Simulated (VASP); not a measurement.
Method: PBE GGA, VASP's PBE PAW potentials (set 64) (plane waves; VASP 6.6.1).

VASP input:

INCAR:
```
ALGO = Normal
EDIFF = 1E-6
ENCUT = 300
GGA = PE
ISIF = 2
ISMEAR = 1
LASPH = .True.
LCHARG = .False.
LMAXMIX = 4
LREAL = .False.
LWAVE = .False.
NELM = 100
PREC = Accurate
SIGMA = 0.8
SYSTEM = TiSi2
```

### POSCAR
```
TiSi2
1
    1.7868160000    -6.8424190000     0.0000000000
    1.7868160000     6.8424190000     0.0000000000
    0.0000000000     0.0000000000     3.6090220000
Ti Si
2 4
Direct
  0.8968800000   0.1031200000   0.7500000000
  0.1031200000   0.8968800000   0.2500000000
  0.5582500000   0.4417500000   0.7500000000
  0.4417500000   0.5582500000   0.2500000000
  0.2496900000   0.7503100000   0.7500000000
  0.7503100000   0.2496900000   0.2500000000
```

KPOINTS:
```
Automatic mesh
0
Gamma
9 9 9
0 0 0
```

POTCAR, in this order: Ti_sv Si (PBE.64 set). Program: vasp_std.

The run wrote:

### OSZICAR
```
       N       E                     dE             d eps       ncg     rms          rms(c)
DAV:   1     0.295165490720E+03    0.29517E+03   -0.14533E+04  6128   0.122E+03
DAV:   2    -0.458330071534E+01   -0.29975E+03   -0.29700E+03  6224   0.395E+02
DAV:   3    -0.421923373028E+02   -0.37609E+02   -0.37234E+02 10808   0.116E+02
DAV:   4    -0.446623498842E+02   -0.24700E+01   -0.24615E+01  8056   0.275E+01
DAV:   5    -0.448105607137E+02   -0.14821E+00   -0.14824E+00  9584   0.608E+00    0.181E+01
DAV:   6    -0.417343456071E+02    0.30762E+01   -0.56729E+01  8584   0.507E+01    0.816E+00
DAV:   7    -0.407582964027E+02    0.97605E+00   -0.15753E+01  8248   0.260E+01    0.523E+00
DAV:   8    -0.406558270591E+02    0.10247E+00   -0.12807E+00  8296   0.796E+00    0.957E-01
DAV:   9    -0.406487193148E+02    0.71077E-02   -0.78569E-02  8504   0.213E+00    0.545E-01
DAV:  10    -0.406489292114E+02   -0.20990E-03   -0.83698E-03  8600   0.742E-01    0.164E-01
DAV:  11    -0.406486304706E+02    0.29874E-03   -0.18541E-03  8560   0.345E-01    0.271E-02
DAV:  12    -0.406485534041E+02    0.77066E-04    0.43259E-04  8576   0.944E-02    0.121E-02
DAV:  13    -0.406485054426E+02    0.47962E-04    0.40853E-04  8368   0.322E-02    0.216E-03
DAV:  14    -0.406484786152E+02    0.26827E-04    0.25059E-04  5888   0.672E-03    0.177E-03
DAV:  15    -0.406484573456E+02    0.21270E-04    0.18911E-04  5472   0.575E-03    0.637E-04
DAV:  16    -0.406484431238E+02    0.14222E-04    0.13441E-04  5248   0.177E-03    0.330E-04
DAV:  17    -0.406484346641E+02    0.84597E-05    0.82899E-05  4976   0.989E-04    0.334E-04
DAV:  18    -0.406484276550E+02    0.70091E-05    0.66959E-05  4696   0.746E-04    0.132E-04
DAV:  19    -0.406484199498E+02    0.77052E-05    0.71325E-05  4560   0.169E-04    0.172E-04
DAV:  20    -0.406484117173E+02    0.82324E-05    0.76584E-05  4448   0.260E-04    0.429E-04
DAV:  21    -0.406484032970E+02    0.84203E-05    0.79716E-05  4288   0.555E-05    0.527E-04
DAV:  22    -0.406483969087E+02    0.63883E-05    0.61783E-05  4160   0.375E-05    0.574E-04
DAV:  23    -0.406483928407E+02    0.40680E-05    0.39875E-05  4048  -0.112E-05    0.648E-04
DAV:  24    -0.406483899644E+02    0.28762E-05    0.28409E-05  4008  -0.171E-05    0.724E-04
DAV:  25    -0.406483882136E+02    0.17508E-05    0.17426E-05  3864   0.150E-04    0.676E-04
DAV:  26    -0.406483867865E+02    0.14271E-05    0.14195E-05  3784   0.561E-05    0.683E-04
DAV:  27    -0.406483855859E+02    0.12006E-05    0.11915E-05  3704   0.196E-04    0.638E-04
DAV:  28    -0.406483846887E+02    0.89717E-06    0.88926E-06  3688   0.768E-05
   1 F= -.40648385E+02 E0= -.40696962E+02  d E =0.145732E+00
```

### OUTCAR
```
------------------------ aborting loop because EDIFF is reached ----------------------------------------
  FORCE on cell =-STRESS in cart. coord.  units (eV):
  Direction    XX          YY          ZZ          XY          YZ          ZX
  --------------------------------------------------------------------------------------
  Total       -2.0554286     -1.6438600     -2.3346507      0.0000000      0.0000000      0.0000000
  in kB      -37.3167622    -29.8446431    -42.3861006      0.0000000      0.0000000      0.0000000
  external PRESSURE =     -36.5158353 kB  Pullay stress =       0.0000000 kB
  volume of cell :       88.25
      direct lattice vectors                 reciprocal lattice vectors
     1.786816000 -6.842419000  0.000000000     0.279827358 -0.073073572  0.000000000
     1.786816000  6.842419000  0.000000000     0.279827358  0.073073572  0.000000000
     0.000000000  0.000000000  3.609022000     0.000000000  0.000000000  0.277083376
 POSITION                                       TOTAL-FORCE (eV/Angst)
 -----------------------------------------------------------------------------------
      1.78682     -5.43124      2.70677         0.000000      0.146463     -0.000000
      1.78682      5.43124      0.90226         0.000000     -0.146463      0.000000
      1.78682     -0.79714      2.70677         0.000000     -0.057495      0.000000
      1.78682      0.79714      0.90226         0.000000      0.057495      0.000000
      1.78682      3.42545      2.70677         0.000000      0.010627      0.000000
      1.78682     -3.42545      0.90226         0.000000     -0.010627      0.000000
 -----------------------------------------------------------------------------------
    total drift:                                0.000000     -0.000000     -0.000000
  FREE ENERGIE OF THE ION-ELECTRON SYSTEM (eV)
  ---------------------------------------------------
  free  energy   TOTEN  =       -40.6483846887 eV

  energy  without entropy=      -40.7941165869  energy(sigma->0) =      -40.69696199
```
(Selected blocks of OUTCAR.)

At this cut-off the stress carries a Pulay error, which pulls relaxed volumes low.

The structure comes from a computed database's TiSi2 entry; how it stands against other phases isn't given here. The cell was not relaxed at this level. The run is one of a series of settings (SIGMA = 0.8 against the base run), some of them coarse on purpose. VASP warned that the highest band is occupied, so more bands are needed.
